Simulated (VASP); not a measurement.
Calculation: PBE GGA, VASP's PBE PAW potentials (set 64) (plane waves; VASP).

VASP input:

POSCAR:
```
HgBr2
27.9748220
  0.0908983782  -0.1246935825   0.0000000000
  0.0908983782   0.1246935825   0.0000000000
  0.0000000000   0.0000000000   0.5000000063
Hg Br
2 4
Cartesian
  0.0908983782  -0.0303978325   0.4164251049
  0.0908983782   0.0303978325   0.1664251017
  0.0908983782  -0.0358519344   0.2251899544
  0.0908983782   0.0358519344   0.4751899575
  0.0908983782  -0.0973334118   0.3583849533
  0.0908983782   0.0973334118   0.1083849502
```

File KPOINTS:
```
Automatic
0
G
  7 7 2
```

INCAR:
```
SYSTEM = HgBr2
PREC = Accurate
ENCUT = 400
EDIFF = 1E-7
NELM = 100
ALGO = Normal
LREAL = .FALSE.
LASPH = .TRUE.
ISMEAR = 0
SIGMA = 0.01
GGA = PE
LMAXMIX = 6
LWAVE = .FALSE.
LCHARG = .FALSE.
LOPTICS = .TRUE.
NBANDS = 93
NEDOS = 1001
CSHIFT = 0.1
```

POTCAR, in this order: Hg Br (PBE.64 set). Program: vasp_std.

The dielectric response may not be converged in the k-mesh; for small gaps it tends to come out too large. Unless said otherwise, spin-orbit coupling is left out, though it shifts the bands of the heavy elements here.

Task: Estimate the energy per atom (σ→0), band gap (on the k-mesh).

Result: 
* **energy per atom (σ→0)**: -1.624 eV/atom
* **band gap (on the k-mesh)**: 2.65 eV

### OSZICAR
```
...
DAV:  11    -0.974368660051E+01   -0.71078E-04   -0.12772E-04  6768   0.308E-02    0.418E-02
DAV:  12    -0.974370003633E+01   -0.13436E-04   -0.77381E-06  6424   0.790E-03    0.254E-02
DAV:  13    -0.974370321289E+01   -0.31766E-05   -0.33085E-06  6336   0.526E-03    0.258E-03
DAV:  14    -0.974370352740E+01   -0.31451E-06   -0.25167E-07  6792   0.157E-03    0.132E-03
DAV:  15    -0.974370362862E+01   -0.10122E-06   -0.59072E-08  5736   0.672E-04    0.546E-04
DAV:  16    -0.974370367459E+01   -0.45970E-07   -0.11528E-08  5720   0.340E-04
   1 F= -.97437037E+01 E0= -.97437037E+01  d E =-.540251E-14
 imaginary and real dielectric function
```

The compound is HgBr2 in the sg36 structure. It was relaxed first, which changed the volume by +27 %.
